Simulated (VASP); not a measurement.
# GdBr3 (Fm-3m) in VASP: single point with PBEsol

Aim: the single point of GdBr3 with PBEsol.

All numbers are computed with VASP 6.6.1; they aren't measurements. Logs are shortened: lines on timing, memory, paths and dates and some standing lists are left out, and cuts for length are marked.

## (1) The cell of the first run

It takes space group Fm-3m (No. 225, cubic). The conventional cell has a = 7.393 Å, b = 7.393 Å, c = 7.393 Å, α = 90.00°, β = 90.00°, γ = 90.00°. Gd (site symmetry m-3m) has 14 Br at 3.20 to 3.70 Å within 4.2 Å. Within 4.2 Å of Br (site symmetry m-3m) lie 8 Br at 3.20 Å and 6 Gd at 3.70 Å. Within 4.2 Å of Br (site symmetry -43m) lie 4 Gd at 3.20 Å and 10 Br at 3.20 to 3.70 Å.

## (2) Single point, PBEsol, collinear spin, ferromagnetic start (25.26 Å³/atom)

Input file INCAR:

```
ALGO = Normal
EDIFF = 1E-7
ENCUT = 520
GGA = PS
ISIF = 2
ISMEAR = 0
ISPIN = 2
LASPH = T
LCHARG = F
LMAXMIX = 6
LORBIT = 11
LREAL = F
LWAVE = F
MAGMOM = 7.55 0 0 0
NBANDS = 32
NELM = 150
PREC = Accurate
SIGMA = 0.05
```

Input file KPOINTS:

```
k-points
0
Gamma
  8 8 8
```

Input file POSCAR:

```
GdBr3
1.0
    0.0000000000      3.6965518478      3.6965518478
    3.6965518478      0.0000000000      3.6965518478
    3.6965518478      3.6965518478      0.0000000000
Gd Br
1 3
Direct
    0.0000000000      0.0000000000      0.0000000000
    0.5000000000      0.5000000000      0.5000000000
    0.2500000000      0.2500000000      0.2500000000
    0.7500000000      0.7500000000      0.7500000000
```

Potentials or basis: VASP PAW PBE potentials, release 64 (Gd, Br).

Command:

```console
$ cat potpaw_PBE.64/Gd/POTCAR potpaw_PBE.64/Br/POTCAR > POTCAR
$ mpirun -np 1 vasp_std > vasp.out
```

OUTCAR:

```text
EDIFF = 1E-7
   ENCUT = 520
   GGA = PS
   ISIF = 2
   ISMEAR = 0
   ISPIN = 2
   LASPH = T
   LORBIT = 11
   LREAL = F
   NELM = 150
   PREC = Accurate

 ion  position               nearest neighbor table
   1  0.000  0.000  0.000-
   2  0.500  0.500  0.500-
   3  0.250  0.250  0.250-
   4  0.750  0.750  0.750-

  LATTYP: Found a face centered cubic cell.
 ALAT       =     7.3931036956

  Lattice vectors:

 A1 = (   0.0000000000,   3.6965518478,   3.6965518478)
 A2 = (   3.6965518478,   0.0000000000,   3.6965518478)
 A3 = (   3.6965518478,   3.6965518478,   0.0000000000)

Analysis of symmetry for initial positions (statically):
=====================================================================
 Subroutine PRICEL returns:
 Original cell was already a primitive cell.

 Routine SETGRP: Setting up the symmetry group for a
 face centered cubic supercell.

 Subroutine GETGRP returns: Found 48 space group operations
 (whereof 48 operations were pure point group operations)
 out of a pool of 48 trial point group operations.

The static configuration has the point symmetry O_h .

Analysis of symmetry for dynamics (positions and initial velocities):
=====================================================================
 Subroutine PRICEL returns:
 Original cell was already a primitive cell.

 Routine SETGRP: Setting up the symmetry group for a
 face centered cubic supercell.

 Subroutine GETGRP returns: Found 48 space group operations
 (whereof 48 operations were pure point group operations)
 out of a pool of 48 trial point group operations.

The dynamic configuration has the point symmetry O_h .

Analysis of structural, dynamic, and magnetic symmetry:
=====================================================================
 Subroutine PRICEL returns:
 Original cell was already a primitive cell.

 Routine SETGRP: Setting up the symmetry group for a
 face centered cubic supercell.

 Subroutine GETGRP returns: Found 48 space group operations
 (whereof 48 operations were pure point group operations)
 out of a pool of 48 trial point group operations.

The overall configuration has the point symmetry O_h .

 Subroutine INISYM returns: Found 48 space group operations
 (whereof 48 operations are pure point group operations),
 and found     1 'primitive' translations

----------------------------------------------------------------------------------------

                                     Primitive cell

  volume of cell :     101.0230

  direct lattice vectors                    reciprocal lattice vectors
     0.000000000  3.696551848  3.696551848    -0.135261190  0.135261190  0.135261190
     3.696551848  0.000000000  3.696551848     0.135261190 -0.135261190  0.135261190
     3.696551848  3.696551848  0.000000000     0.135261190  0.135261190 -0.135261190

  length of vectors
     5.227713757  5.227713757  5.227713757     0.234279253  0.234279253  0.234279253

  position of ions in fractional coordinates (direct lattice)
     0.000000000  0.000000000  0.000000000
     0.500000000  0.500000000  0.500000000
     0.250000000  0.250000000  0.250000000
     0.750000000  0.750000000  0.750000000

  ion indices of the primitive-cell ions
   primitive index   ion index
                 1           1
                 2           2
                 3           3
                 4           4

----------------------------------------------------------------------------------------

 KPOINTS: k-points

Automatic generation of k-mesh.
 Grid dimensions read from file:
 generate k-points for:    8    8    8

 Generating k-lattice:

  Cartesian coordinates                     Fractional coordinates (reciprocal lattice)
    -0.016907649  0.016907649  0.016907649     0.125000000  0.000000000  0.000000000
     0.016907649 -0.016907649  0.016907649     0.000000000  0.125000000  0.000000000
     0.016907649  0.016907649 -0.016907649     0.000000000  0.000000000  0.125000000

  Length of vectors
     0.029284907  0.029284907  0.029284907

  Shift w.r.t. Gamma in fractional coordinates (k-lattice)
     0.000000000  0.000000000  0.000000000

 Subroutine IBZKPT returns following result:
 ===========================================

 Found     29 irreducible k-points:

 Following reciprocal coordinates:
            Coordinates               Weight
  0.000000  0.000000  0.000000      1.000000
  0.125000  0.000000  0.000000      8.000000
  0.250000  0.000000  0.000000      8.000000
  0.375000  0.000000  0.000000      8.000000
  0.500000  0.000000  0.000000      4.000000
  0.125000  0.125000  0.000000      6.000000
[... 16 lines left out ...]
  0.500000  0.250000  0.125000     48.000000
 -0.375000  0.250000  0.125000     24.000000
 [... further k-points ...]
   k-points           NKPTS =     29   k-points in BZ     NKDIM =     29   number of bands    NBANDS=     32
   number of dos      NEDOS =    301   number of ions     NIONS =      4
   total plane-waves  NPLWV =  64000
   dimension x,y,z NGX =    40 NGY =   40 NGZ =   40
   dimension x,y,z NGXF=    80 NGYF=   80 NGZF=   80
   ions per type =               1   3
   NGX,Y,Z   is equivalent  to a cutoff of  12.72, 12.72, 12.72 a.u.
   NGXF,Y,Z  is equivalent  to a cutoff of  25.44, 25.44, 25.44 a.u.
 SYSTEM =  unknown system
   PREC   = accura    normal or accurate (medium, high low for compatibility)
   ISTART =      0    job   : 0-new  1-cont  2-samecut
   ICHARG =      2    charge: 1-file 2-atom 10-const
   ISPIN  =      2    spin polarized calculation?
   LNONCOLLINEAR =      F non collinear calculations
   LSORBIT =      F    spin-orbit coupling
   LASPH  =      T    aspherical Exc in radial PAW
   ENCUT  =  520.0 eV  38.22 Ry    6.18 a.u.   9.72  9.72  9.72*2*pi/ulx,y,z
   NELM   =    150;   NELMIN=  2; NELMDL= -5     # of ELM steps
   EDIFF  = 0.1E-06   stopping-criterion for ELM
   LREAL  =      F    real-space projection
   EDIFFG = 0.1E-05   stopping-criterion for IOM
   NSW    =      0    number of steps for IOM
   IBRION =     -1    ionic relax: 0-MD 1-quasi-New 2-CG
   NFREE  =      0    steps in history (QN), initial steepest desc. (CG)
   ISIF   =      2    stress and relaxation
   ISYM   =      2    0-nonsym 1-usesym 2-fastsym
   POTIM  = 0.5000    time-step for ionic-motion
   TEBEG  =    0.0;   TEEND  =   0.0 temperature during run
   PSTRESS=    0.0 pullay stress
   NELECT =      39.0000    total number of electrons
   NUPDOWN=      -1.0000    fix difference up-down
   EMIN   =  10.00;   EMAX   =-10.00  energy-range for DOS
   EFERMI =   0.00;   METHOD = LEGACY
   ISMEAR =     0;   SIGMA  =   0.05  broadening in eV -4-tet -1-fermi 0-gaus
   EFERMI_NEDOS =   21; number of points for ismear=-14 and -15
   IALGO  =     38    algorithm
   IMIX   =      4    mixing-type and parameters
     AMIX     =   0.40;   BMIX     =  1.00
     AMIX_MAG =   1.60;   BMIX_MAG =  1.00
  volume/ion in A,a.u.               =      25.26       170.43
  Fermi-wavevector in a.u.,A,eV,Ry     =   1.192037  2.252622 19.333213  1.420951
  Thomas-Fermi vector in A             =   2.328084
   LORBIT       =     11    0 simple, 1 ext, 2 COOP (PROOUT), +10 PAW based schemes
   GGA     = PS    functional components
   LHFCALC =     F    Hartree Fock is set to
   AEXX    =    0.0000 exact exchange contribution
   IVDW    =     0    specifies the selected vdW correction
   LEPSILON=     F    determine dielectric tensor
   LRPA    =     F    only Hartree local field effects (RPA)
 spin polarized calculation
 Gauss-broadening in eV      SIGMA  =   0.05
  energy-cutoff  :      520.00
  volume of cell :      101.02
 maximum number of plane-waves:      2764
   NGX = 19   NGY = 19   NGZ = 19

 number of electron      38.9999999 magnetization       7.0000006

 Free energy of the ion-electron system (eV)
  ---------------------------------------------------
  ext. energy  EPLUGINS =         0.00000000
  ---------------------------------------------------
  free energy    TOTEN  =       -23.17237552 eV

  energy without entropy =      -23.17237552  energy(sigma->0) =      -23.17237552

 E-fermi :   3.2348     XC(G=0): -10.0712

 val. band max:        2.9998189008   @ k =   0.5000   0.5000   0.0000
 cond. band min:       3.4660911100   @ k =   0.5000   0.0000   0.0000
 fundamental gap:      0.4662722092
 Fermi energy:         3.2347639204

 spin component 1

 k-point     1 :       0.0000    0.0000    0.0000
  band No.  band energies     occupation
      1     -42.4095      1.00000
      2     -19.7144      1.00000
      3     -19.7144      1.00000
      4     -19.7144      1.00000
      5     -12.3737      1.00000
      6     -11.0630      1.00000
[... 805 lines left out ...]
     30      10.3286      0.00000
     31      10.7939      0.00000

 [... further k-points ...]

 spin component 2

 k-point     1 :       0.0000    0.0000    0.0000
  band No.  band energies     occupation
      1     -39.3335      1.00000
      2     -17.5180      1.00000
      3     -17.5180      1.00000
      4     -17.5180      1.00000
      5     -12.3491      1.00000
      6     -11.0546      1.00000
[... 805 lines left out ...]
     30      10.5972      0.00000
     31      11.0791      0.00000

 [... further k-points ...]

 [bands above 31 left out]

------------------------ aborting loop because EDIFF is reached ----------------------------------------

  FORCE on cell =-STRESS in cart. coord.  units (eV):
  Direction    XX          YY          ZZ          XY          YZ          ZX
  --------------------------------------------------------------------------------------
  -------------------------------------------------------------------------------------
  Total       -1.2913661     -1.2913661     -1.2913661      0.0000000      0.0000000     -0.0000000
  in kB      -20.4804534    -20.4804534    -20.4804534      0.0000000      0.0000000     -0.0000000
  external PRESSURE =     -20.4804534 kB  Pullay stress =       0.0000000 kB

 VOLUME and BASIS-vectors are now :
 -----------------------------------------------------------------------------
  energy-cutoff  :      520.00
  volume of cell :      101.02
      direct lattice vectors                 reciprocal lattice vectors
     0.000000000  3.696551848  3.696551848    -0.135261190  0.135261190  0.135261190
     3.696551848  0.000000000  3.696551848     0.135261190 -0.135261190  0.135261190
     3.696551848  3.696551848  0.000000000     0.135261190  0.135261190 -0.135261190

 POSITION                                       TOTAL-FORCE (eV/Angst)
 -----------------------------------------------------------------------------------
      0.00000      0.00000      0.00000         0.000000      0.000000      0.000000
      3.69655      3.69655      3.69655         0.000000      0.000000      0.000000
      1.84828      1.84828      1.84828         0.000000      0.000000     -0.000000
      5.54483      5.54483      5.54483        -0.000000     -0.000000     -0.000000
 -----------------------------------------------------------------------------------
    total drift:                               -0.000000      0.000000      0.000000

  FREE ENERGIE OF THE ION-ELECTRON SYSTEM (eV)
  ---------------------------------------------------
  free  energy   TOTEN  =       -23.1723755236 eV

  energy  without entropy=      -23.1723755236  energy(sigma->0) =      -23.17237552

 total charge

# of ion       s       p       d       f       tot
--------------------------------------------------
    1        2.005   5.582   0.308   7.098  14.993
    2        1.618   3.214   0.019   0.000   4.851
    3        1.612   3.203   0.025   0.000   4.841
    4        1.612   3.203   0.025   0.000   4.841
--------------------------------------------------
tot          6.848  15.203   0.378   7.098  29.526

 magnetization (x)

# of ion       s       p       d       f       tot
--------------------------------------------------
    1       -0.006  -0.075   0.047   6.740   6.706
    2        0.001   0.038   0.000   0.000   0.040
    3        0.001   0.005   0.001   0.000   0.006
    4        0.001   0.005   0.001   0.000   0.006
--------------------------------------------------
tot         -0.003  -0.028   0.049   6.740   6.758
```

Run time: 17 min. Hardware: 1 thread of AMD EPYC 7R13 (Zen 3), shared host; peak memory 0.34 GiB.

Results:

```yaml
Free_energy: -23.1724 eV
Pressure: -2.0 GPa
Band_gap_on_the_k_mesh: 0.47 eV (least direct gap 0.49 eV)
Net_moment: 7.00 μB per cell
Site_moments: Gd +6.71; Br +0.04, +0.01 (each value once) μB
Valence_electrons_inside_the_program's_atomic_spheres: Gd 14.99; Br 4.85, 4.84 (each value once)
```

Caveat: semilocal functionals underestimate gaps, and a narrow one can read as zero; the PAW data sets were made with another functional, which shifts forces and pressure a little; spin-orbit coupling is left out, which moves the levels of the heavy elements; semilocal functionals describe open f shells poorly, which spoils levels, moments and volumes.
